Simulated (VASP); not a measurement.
Method: PBE GGA, VASP's PBE PAW potentials (set 64) (plane waves; VASP).

VASP ran on this input.

### INCAR
```
! general
SYSTEM  = ZrSe2
PREC    = Accurate
ENCUT   = 400
LREAL   = .FALSE.
LASPH   = .TRUE.

! electronic loop
EDIFF   = 1E-6
NELM    = 100
ALGO    = Normal
LMAXMIX = 4

! smearing
ISMEAR  = 0
SIGMA   = 0.05

! functional
GGA     = PE

! ions
ISIF    = 2

! output
LWAVE   = .FALSE.
LCHARG  = .FALSE.
```

**POSCAR**
```
ZrSe2
1
    1.8502930000    -3.1915750000     0.0000000000
    1.8502930000     3.1915750000     0.0000000000
    0.0000000000     0.0000000000     6.0853530000
Zr Se
1 2
Direct
  0.0000000000   0.0000000000   0.0000000000
  0.3333330000   0.6666670000   0.2550000000
  0.6805700000   0.3472360000   0.7450000000
```

File KPOINTS:
```
Automatic mesh
0
Gamma
6 6 4
0 0 0
```

POTCAR, in this order: Zr_sv Se (PBE.64 set). Program: vasp_std.

The run wrote:

File OUTCAR:
```
 ion  position               nearest neighbor table
   1  0.000  0.000  0.000-   3 2.60   2 2.63   3 2.63   2 2.64   2 2.64   3 2.68
   2  0.333  0.667  0.255-   1 2.63   1 2.64   1 2.64
   3  0.681  0.347  0.745-   1 2.60   1 2.63   1 2.68
  LATTYP: Found a base centered orthorhombic cell.
 ALAT       =     3.7005860000
 B/A-ratio  =     1.7249024884
 C/A-ratio  =     1.6444295579
 Subroutine PRICEL returns:
 Original cell was already a primitive cell.
 Subroutine GETGRP returns: Found  1 space group operations
The static configuration has the point symmetry C_1 .
The dynamic configuration has the point symmetry C_1 .
 Subroutine INISYM returns: Found  1 space group operations
 Subroutine IBZKPT returns following result:
 Found     76 irreducible k-points:

 Following reciprocal coordinates:
            Coordinates               Weight
  0.000000  0.000000  0.000000      1.000000
  0.166667  0.000000  0.000000      2.000000
  0.000000  0.166667  0.000000      2.000000
  0.333333  0.000000  0.000000      2.000000
  0.000000  0.333333  0.000000      2.000000
  0.500000  0.000000  0.000000      1.000000
  0.000000  0.500000  0.000000      1.000000
  0.166667  0.166667  0.000000      2.000000
  0.333333  0.166667  0.000000      2.000000
  0.166667  0.333333  0.000000      2.000000
  0.500000  0.166667  0.000000      2.000000
  0.166667  0.500000  0.000000      2.000000
 -0.333333  0.166667  0.000000      2.000000
  0.166667 -0.333333  0.000000      2.000000
 -0.166667  0.166667  0.000000      2.000000
  0.333333  0.333333  0.000000      2.000000
  0.500000  0.333333  0.000000      2.000000
  0.333333  0.500000  0.000000      2.000000
 -0.333333  0.333333  0.000000      2.000000
  0.500000  0.500000  0.000000      1.000000
  0.000000  0.000000  0.250000      2.000000
  0.166667  0.000000  0.250000      2.000000
 -0.166667 -0.000000  0.250000      2.000000
  0.000000  0.166667 -0.250000      2.000000
 -0.000000 -0.166667 -0.250000      2.000000
  0.333333  0.000000  0.250000      2.000000
 -0.333333 -0.000000  0.250000      2.000000
  0.000000  0.333333 -0.250000      2.000000
 -0.000000 -0.333333 -0.250000      2.000000
  0.500000  0.000000  0.250000      2.000000
  0.000000  0.500000 -0.250000      2.000000
  0.166667  0.166667  0.250000      2.000000
 -0.166667 -0.166667  0.250000      2.000000
  0.333333  0.166667  0.250000      2.000000
 -0.333333 -0.166667  0.250000      2.000000
  0.166667  0.333333 -0.250000      2.000000
 -0.166667 -0.333333 -0.250000      2.000000
  0.500000  0.166667  0.250000      2.000000
  0.500000 -0.166667  0.250000      2.000000
  0.166667  0.500000 -0.250000      2.000000
   k-points           NKPTS =     76   k-points in BZ     NKDIM =     76   number of bands    NBANDS=     16
   number of dos      NEDOS =    301   number of ions     NIONS =      3
   total plane-waves  NPLWV =  23040
   dimension x,y,z NGX =    24 NGY =   24 NGZ =   40
   dimension x,y,z NGXF=    48 NGYF=   48 NGZF=   80
   ions per type =               1   2
   PREC   = accura    normal or accurate (medium, high low for compatibility)
   ISTART =      0    job   : 0-new  1-cont  2-samecut
   ICHARG =      2    charge: 1-file 2-atom 10-const
   ISPIN  =      1    spin polarized calculation?
   LNONCOLLINEAR =      F non collinear calculations
   LSORBIT =      F    spin-orbit coupling
   INIWAV =      1    electr: 0-lowe 1-rand  2-diag
   ENCUT  =  400.0 eV  29.40 Ry    5.42 a.u.   6.02  6.02  9.92*2*pi/ulx,y,z
   NELM   =    100;   NELMIN=  2; NELMDL= -5     # of ELM steps
   EDIFF  = 0.1E-05   stopping-criterion for ELM
...
```

OSZICAR:
```
       N       E                     dE             d eps       ncg     rms          rms(c)
DAV:   1     0.148425114471E+03    0.14843E+03   -0.10435E+04  2448   0.113E+03
DAV:   2    -0.132728899590E+02   -0.16170E+03   -0.15983E+03  3224   0.281E+02
DAV:   3    -0.206788036620E+02   -0.74059E+01   -0.73950E+01  4248   0.568E+01
DAV:   4    -0.208136077791E+02   -0.13480E+00   -0.13479E+00  3192   0.668E+00
DAV:   5    -0.208157410426E+02   -0.21333E-02   -0.21332E-02  3784   0.692E-01    0.155E+01
DAV:   6    -0.194795876309E+02    0.13362E+01   -0.61163E+00  2960   0.137E+01    0.650E+00
DAV:   7    -0.194126255663E+02    0.66962E-01   -0.49344E-01  3016   0.420E+00    0.276E+00
DAV:   8    -0.194155834274E+02   -0.29579E-02   -0.85575E-02  3504   0.181E+00    0.572E-01
DAV:   9    -0.194163075368E+02   -0.72411E-03   -0.10231E-02  2872   0.784E-01    0.206E-01
DAV:  10    -0.194165272341E+02   -0.21970E-03   -0.86365E-04  3968   0.233E-01    0.769E-02
DAV:  11    -0.194165136745E+02    0.13560E-04   -0.25832E-05  2960   0.392E-02    0.253E-02
DAV:  12    -0.194165288275E+02   -0.15153E-04   -0.32319E-05  2768   0.415E-02    0.712E-03
DAV:  13    -0.194165292760E+02   -0.44844E-06   -0.80998E-07  2496   0.617E-03
   1 F= -.19416529E+02 E0= -.19416423E+02  d E =-.212808E-03
```

OUTCAR:
```
------------------------ aborting loop because EDIFF is reached ----------------------------------------
  FORCE on cell =-STRESS in cart. coord.  units (eV):
  Direction    XX          YY          ZZ          XY          YZ          ZX
  --------------------------------------------------------------------------------------
  Total        3.3266921      3.5384033      3.2980525      0.2463848     -0.0392151      0.5514427
  in kB       74.1586582     78.8781253     73.5202232      5.4924123     -0.8741843     12.2927675
  external PRESSURE =      75.5190022 kB  Pullay stress =       0.0000000 kB
  volume of cell :       71.87
      direct lattice vectors                 reciprocal lattice vectors
     1.850293000 -3.191575000  0.000000000     0.270227472 -0.156662463  0.000000000
     1.850293000  3.191575000  0.000000000     0.270227472  0.156662463  0.000000000
     0.000000000  0.000000000  6.085353000     0.000000000  0.000000000  0.164329004
  FREE ENERGIE OF THE ION-ELECTRON SYSTEM (eV)
  ---------------------------------------------------
  free  energy   TOTEN  =       -19.4165292760 eV

  energy  without entropy=      -19.4163164679  energy(sigma->0) =      -19.41642287
```
(Selected blocks of OUTCAR.)

File OUTCAR:
```
 val. band max:        5.0461445490   @ k =   0.0000   0.0000   0.0000

 cond. band min:       5.1343782230   @ k =   0.0000   0.5000   0.5000


 Fermi energy:         5.0906190939

 k-point     1 :       0.0000    0.0000    0.0000
  band No.  band energies     occupation
      1     -44.3102      2.00000
      2     -22.4194      2.00000
      3     -22.2667      2.00000
      4     -22.2645      2.00000
      5      -8.5481      2.00000
      6      -7.1140      2.00000
      7      -0.0952      2.00000
      8       2.1721      2.00000
      9       2.2126      2.00000
     10       4.9780      1.99855
     11       5.0125      1.97283
     12       5.0461      1.79158
     13       6.0427      0.00000
     14       6.1006      0.00000
     15       6.4627      0.00000
     16       9.3749      0.00000

 k-point     2 :       0.1667    0.0000    0.0000
  band No.  band energies     occupation
      1     -44.3057      2.00000
      2     -22.4043      2.00000
      3     -22.3295      2.00000
      4     -22.2788      2.00000
      5      -8.2741      2.00000
      6      -7.1386      2.00000
      7       0.3065      2.00000
      8       1.8169      2.00000
      9       2.3131      2.00000
     10       3.2190      2.00000
     11       4.2434      2.00000
     12       4.7896      2.00000
     13       6.0110      0.00000
     14       6.8369      0.00000
     15       6.9595      0.00000
     16       9.0507      0.00000

 k-point     3 :       0.0000    0.1667    0.0000
  band No.  band energies     occupation
      1     -44.3056      2.00000
      2     -22.4034      2.00000
      3     -22.3315      2.00000
      4     -22.2785      2.00000
      5      -8.2682      2.00000
      6      -7.1471      2.00000
      7       0.3138      2.00000
      8       1.8133      2.00000
      9       2.3615      2.00000
     10       3.1798      2.00000
     11       4.2377      2.00000
     12       4.8049      2.00000
     13       5.9850      0.00000
...
```

The compound is ZrSe2 in the 1T layered structure. The cell was not relaxed at this level, atoms are displaced from their ideal sites.
